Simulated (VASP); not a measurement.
# Ir (Fm-3m) in VASP: relaxation of cell and atoms with LDA

Aim: the relaxation of cell and atoms of Ir with LDA.

Program: VASP 6.6.1. These are calculated values, not measurements. Logs are shortened: lines on timing, memory, paths and dates and some standing lists are left out, and cuts for length are marked.

### Step 1. The cell of the first run

Symmetry: Fm-3m, No. 225, cubic system. The conventional cell has a = 3.830 Å, b = 3.830 Å, c = 3.830 Å, α = 90.00°, β = 90.00°, γ = 90.00°. Ir (site symmetry m-3m) has 12 Ir at 2.71 Å within 3.6 Å.

### Step 2. Relaxation of cell and atoms, LDA

INCAR reads:

```
PREC = Accurate
ENCUT = 500
EDIFF = 1E-7
ISMEAR = 0
SIGMA = 0.1
LREAL = False
LASPH = True
NELM = 120
ALGO = Normal
ISIF = 3
LWAVE = False
LCHARG = False
IBRION = 2
NSW = 100
EDIFFG = -0.002
GGA_COMPAT = False
NELMIN = 4
```

KPOINTS reads:

```
regular mesh
0
Gamma
  18 18 18
```

POSCAR reads:

```
Ir
1.0
    0.0000000000      1.9150000000      1.9150000000
    1.9150000000      0.0000000000      1.9150000000
    1.9150000000      1.9150000000      0.0000000000
Ir
1
Direct
    0.0000000000      0.0000000000      0.0000000000
```

Potentials or basis: VASP PAW LDA potentials, release 64 (Ir).

Started as:

```
> cat potpaw_LDA.64/Ir/POTCAR > POTCAR
> mpirun -np 1 vasp_std > vasp.out
```

OUTCAR:

```text
PREC = Accurate
   ENCUT = 500
   EDIFF = 1E-7
   ISMEAR = 0
   LREAL = False
   LASPH = True
   NELM = 120
   ISIF = 3
   IBRION = 2
   NSW = 100
   EDIFFG = -0.002
   NELMIN = 4

 ion  position               nearest neighbor table
   1  0.000  0.000  0.000-

  LATTYP: Found a face centered cubic cell.
 ALAT       =     3.8300000000

  Lattice vectors:

 A1 = (   0.0000000000,   1.9150000000,   1.9150000000)
 A2 = (   1.9150000000,   0.0000000000,   1.9150000000)
 A3 = (   1.9150000000,   1.9150000000,   0.0000000000)

Analysis of symmetry for initial positions (statically):
=====================================================================
 Subroutine PRICEL returns:
 Original cell was already a primitive cell.

 Routine SETGRP: Setting up the symmetry group for a
 face centered cubic supercell.

 Subroutine GETGRP returns: Found 48 space group operations
 (whereof 48 operations were pure point group operations)
 out of a pool of 48 trial point group operations.

The static configuration has the point symmetry O_h .

Analysis of symmetry for dynamics (positions and initial velocities):
=====================================================================
 Subroutine PRICEL returns:
 Original cell was already a primitive cell.

 Routine SETGRP: Setting up the symmetry group for a
 face centered cubic supercell.

 Subroutine GETGRP returns: Found 48 space group operations
 (whereof 48 operations were pure point group operations)
 out of a pool of 48 trial point group operations.

The dynamic configuration has the point symmetry O_h .

 Subroutine INISYM returns: Found 48 space group operations
 (whereof 48 operations are pure point group operations),
 and found     1 'primitive' translations

----------------------------------------------------------------------------------------

                                     Primitive cell

  volume of cell :      14.0455

  direct lattice vectors                    reciprocal lattice vectors
     0.000000000  1.915000000  1.915000000    -0.261096606  0.261096606  0.261096606
     1.915000000  0.000000000  1.915000000     0.261096606 -0.261096606  0.261096606
     1.915000000  1.915000000  0.000000000     0.261096606  0.261096606 -0.261096606

  length of vectors
     2.708218972  2.708218972  2.708218972     0.452232587  0.452232587  0.452232587

  position of ions in fractional coordinates (direct lattice)
     0.000000000  0.000000000  0.000000000

  ion indices of the primitive-cell ions
   primitive index   ion index
                 1           1

----------------------------------------------------------------------------------------

 KPOINTS: regular mesh

Automatic generation of k-mesh.
 Grid dimensions read from file:
 generate k-points for:   18   18   18

 Generating k-lattice:

  Cartesian coordinates                     Fractional coordinates (reciprocal lattice)
    -0.014505367  0.014505367  0.014505367     0.055555556  0.000000000  0.000000000
     0.014505367 -0.014505367  0.014505367     0.000000000  0.055555556  0.000000000
     0.014505367  0.014505367 -0.014505367     0.000000000  0.000000000  0.055555556

  Length of vectors
     0.025124033  0.025124033  0.025124033

  Shift w.r.t. Gamma in fractional coordinates (k-lattice)
     0.000000000  0.000000000  0.000000000

 Subroutine IBZKPT returns following result:
 ===========================================

 Found    195 irreducible k-points:

 Following reciprocal coordinates:
            Coordinates               Weight
  0.000000  0.000000  0.000000      1.000000
  0.055556  0.000000  0.000000      8.000000
  0.111111  0.000000  0.000000      8.000000
  0.166667  0.000000  0.000000      8.000000
  0.222222  0.000000  0.000000      8.000000
  0.277778  0.000000  0.000000      8.000000
[... 16 lines left out ...]
 -0.277778  0.055556  0.000000     24.000000
 -0.222222  0.055556  0.000000     24.000000
 [... further k-points ...]
   k-points           NKPTS =    195   k-points in BZ     NKDIM =    195   number of bands    NBANDS=      8
   number of dos      NEDOS =    301   number of ions     NIONS =      1
   total plane-waves  NPLWV =   8000
   dimension x,y,z NGX =    20 NGY =   20 NGZ =   20
   dimension x,y,z NGXF=    40 NGYF=   40 NGZF=   40
   ions per type =               1
   NGX,Y,Z   is equivalent  to a cutoff of  12.28, 12.28, 12.28 a.u.
   NGXF,Y,Z  is equivalent  to a cutoff of  24.55, 24.55, 24.55 a.u.
 SYSTEM =  unknown system
   PREC   = accura    normal or accurate (medium, high low for compatibility)
   ISTART =      0    job   : 0-new  1-cont  2-samecut
   ICHARG =      2    charge: 1-file 2-atom 10-const
   ISPIN  =      1    spin polarized calculation?
   LNONCOLLINEAR =      F non collinear calculations
   LSORBIT =      F    spin-orbit coupling
   LASPH  =      T    aspherical Exc in radial PAW
   ENCUT  =  500.0 eV  36.75 Ry    6.06 a.u.   4.94  4.94  4.94*2*pi/ulx,y,z
   NELM   =    120;   NELMIN=  4; NELMDL= -5     # of ELM steps
   EDIFF  = 0.1E-06   stopping-criterion for ELM
   LREAL  =      F    real-space projection
   EDIFFG = -.2E-02   stopping-criterion for IOM
   NSW    =    100    number of steps for IOM
   IBRION =      2    ionic relax: 0-MD 1-quasi-New 2-CG
   NFREE  =      1    steps in history (QN), initial steepest desc. (CG)
   ISIF   =      3    stress and relaxation
   ISYM   =      2    0-nonsym 1-usesym 2-fastsym
   POTIM  = 0.5000    time-step for ionic-motion
   TEBEG  =    0.0;   TEEND  =   0.0 temperature during run
   PSTRESS=    0.0 pullay stress
   NELECT =       9.0000    total number of electrons
   NUPDOWN=      -1.0000    fix difference up-down
   EMIN   =  10.00;   EMAX   =-10.00  energy-range for DOS
   EFERMI =   0.00;   METHOD = LEGACY
   ISMEAR =     0;   SIGMA  =   0.10  broadening in eV -4-tet -1-fermi 0-gaus
   EFERMI_NEDOS =   21; number of points for ismear=-14 and -15
   IALGO  =     38    algorithm
   IMIX   =      4    mixing-type and parameters
     AMIX     =   0.40;   BMIX     =  1.00
     AMIX_MAG =   1.60;   BMIX_MAG =  1.00
  volume/ion in A,a.u.               =      14.05        94.78
  Fermi-wavevector in a.u.,A,eV,Ry     =   1.411379  2.667119 27.102667  1.991990
  Thomas-Fermi vector in A             =   2.533236
   LORBIT       =      0    0 simple, 1 ext, 2 COOP (PROOUT), +10 PAW based schemes
   GGA     = CA    functional components
   LHFCALC =     F    Hartree Fock is set to
   AEXX    =    0.0000 exact exchange contribution
   IVDW    =     0    specifies the selected vdW correction
   LEPSILON=     F    determine dielectric tensor
   LRPA    =     F    only Hartree local field effects (RPA)
 conjugate gradient relaxation of ions
 non-spin polarized calculation
 Gauss-broadening in eV      SIGMA  =   0.10
  energy-cutoff  :      500.00
  volume of cell :       14.05
 maximum number of plane-waves:       368
   NGX =  9   NGY =  9   NGZ =  9

--------------------------------------- Ionic step        1  -------------------------------------------

 number of electron       9.0000000 magnetization

 Free energy of the ion-electron system (eV)
  ---------------------------------------------------
  ext. energy  EPLUGINS =         0.00000000
  ---------------------------------------------------
  free energy    TOTEN  =       -10.32796251 eV

  energy without entropy =      -10.32293015  energy(sigma->0) =      -10.32544633

------------------------ aborting loop because EDIFF is reached ----------------------------------------

  FORCE on cell =-STRESS in cart. coord.  units (eV):
  Direction    XX          YY          ZZ          XY          YZ          ZX
  --------------------------------------------------------------------------------------
  -------------------------------------------------------------------------------------
  Total       -0.3012906     -0.3012906     -0.3012906     -0.0000000      0.0000000     -0.0000000
  in kB      -34.3684364    -34.3684364    -34.3684364     -0.0000000      0.0000000     -0.0000000
  external PRESSURE =     -34.3684364 kB  Pullay stress =       0.0000000 kB

 VOLUME and BASIS-vectors are now :
 -----------------------------------------------------------------------------
  energy-cutoff  :      500.00
  volume of cell :       14.05
      direct lattice vectors                 reciprocal lattice vectors
     0.000000000  1.915000000  1.915000000    -0.261096606  0.261096606  0.261096606
     1.915000000  0.000000000  1.915000000     0.261096606 -0.261096606  0.261096606
     1.915000000  1.915000000  0.000000000     0.261096606  0.261096606 -0.261096606
[... 71 lines left out ...]
 POSITION                                       TOTAL-FORCE (eV/Angst)
 -----------------------------------------------------------------------------------
     -0.00000      0.00000      0.00000         0.000000     -0.000000     -0.000000
 -----------------------------------------------------------------------------------
    total drift:                                0.000000      0.000000     -0.000000

  FREE ENERGIE OF THE ION-ELECTRON SYSTEM (eV)
  ---------------------------------------------------
  free  energy   TOTEN  =       -10.3292740315 eV

  energy  without entropy=      -10.3243236121  energy(sigma->0) =      -10.32679882

--------------------------------------- Ionic step        4  -------------------------------------------

 number of electron       9.0000001 magnetization

 Free energy of the ion-electron system (eV)
  ---------------------------------------------------
  ext. energy  EPLUGINS =         0.00000000
  ---------------------------------------------------
  free energy    TOTEN  =       -10.32927435 eV

  energy without entropy =      -10.32432556  energy(sigma->0) =      -10.32679995

 E-fermi :  10.6265     XC(G=0): -14.2316

 val. band max:       10.6194905366   @ k =   0.5000   0.2222   0.1111
 cond. band min:      10.6395210384   @ k =   0.3333   0.1111   0.0556
 fundamental gap:      0.0200305018
 Fermi energy:        10.6265300247

 k-point     1 :       0.0000    0.0000    0.0000
  band No.  band energies     occupation
      1      -0.6848      2.00000
      2       6.5797      2.00000
      3       6.5797      2.00000
      4       6.5797      2.00000
      5       9.3760      2.00000
      6       9.3760      2.00000
      7      24.9037      0.00000
      8      30.5380      0.00000

 k-point     2 :       0.0556    0.0000    0.0000
  band No.  band energies     occupation
      1      -0.5446      2.00000
      2       6.5041      2.00000
      3       6.6413      2.00000
      4       6.6413      2.00000
      5       9.3353      2.00000
      6       9.3353      2.00000
      7      25.1491      0.00000
      8      29.8001      0.00000
[... 221 lines left out ...]
 k-point    23 :      -0.2778    0.0556    0.0000
  band No.  band energies     occupation
      1       2.1155      2.00000
      2       6.2875      2.00000
      3       6.9087      2.00000
      4       7.0160      2.00000
      5       9.5610      2.00000
      6      10.5092      1.90281
      7      23.2495      0.00000
      8      27.0366      0.00000

 k-point    24 :      -0.2222    0.0556    0.0000
  band No.  band energies     occupation
      1       1.5554      2.00000
      2       5.9150      2.00000
      3       7.0567      2.00000
      4       7.1484      2.00000
      5       9.0659      2.00000
      6       9.9543      2.00000
      7      24.8411      0.00000
      8      27.6760      0.00000

 [... further k-points ...]

------------------------ aborting loop because EDIFF is reached ----------------------------------------

  FORCE on cell =-STRESS in cart. coord.  units (eV):
  Direction    XX          YY          ZZ          XY          YZ          ZX
  --------------------------------------------------------------------------------------
  -------------------------------------------------------------------------------------
  Total        0.0009682      0.0009682      0.0009682     -0.0000000     -0.0000000      0.0000000
  in kB        0.1114031      0.1114031      0.1114031     -0.0000000     -0.0000000      0.0000000
  external PRESSURE =       0.1114031 kB  Pullay stress =       0.0000000 kB

 VOLUME and BASIS-vectors are now :
 -----------------------------------------------------------------------------
  energy-cutoff  :      500.00
  volume of cell :       13.92
      direct lattice vectors                 reciprocal lattice vectors
    -0.000000000  1.909451709  1.909451709    -0.261855274  0.261855274  0.261855274
     1.909451709  0.000000000  1.909451709     0.261855274 -0.261855274  0.261855274
     1.909451709  1.909451709  0.000000000     0.261855274  0.261855274 -0.261855274

 POSITION                                       TOTAL-FORCE (eV/Angst)
 -----------------------------------------------------------------------------------
      3.81890      1.90945      1.90945         0.000000      0.000000      0.000000
 -----------------------------------------------------------------------------------
    total drift:                               -0.000000     -0.000000     -0.000000

  FREE ENERGIE OF THE ION-ELECTRON SYSTEM (eV)
  ---------------------------------------------------
  free  energy   TOTEN  =       -10.3292743499 eV

  energy  without entropy=      -10.3243255591  energy(sigma->0) =      -10.32679995

 reached required accuracy - stopping structural energy minimisation
```

Run time: 37 s. Hardware: 1 thread of Intel Xeon 8481C, shared host; peak memory 0.15 GiB.

What came out:

* Free energy: -10.3293 eV
* Relaxed volume: 13.92 Å³/atom
* Relaxed cell: a = 2.700 Å, b = 2.700 Å, c = 2.700 Å, α = 60.00°, β = 60.00°, γ = 60.00°
* Space group after relaxing (to 0.1 Å): Fm-3m (No. 225)
* Energy gained by relaxing: 1.3 meV/atom
* Ionic steps: 4
* Pressure after relaxing: 0.0 GPa
* Band gap on the k mesh: zero (an odd number of electrons rules out a gap without spin polarisation)

The path:
```csv
step,energy change (eV),largest force (eV/Å),pressure (GPa),volume (Å³)
1,0.0000,0.0000,-3.44,14.05
2,0.0214,0.0000,15.62,13.44
3,-0.0013,0.0000,-0.06,13.93
4,-0.0013,0.0000,0.01,13.92
```

Final structure:
```xyz
1
Lattice="0.0000 1.9095 1.9095 1.9095 0.0000 1.9095 1.9095 1.9095 0.0000" Properties=species:S:1:pos:R:3 pbc="T T T"
Ir    3.8189    1.9095    1.9095
```

Caveat: spin-orbit coupling is left out, which moves the levels of the heavy elements.

The gap in the log of VASP goes by the Fermi energy; the results here count the filled bands.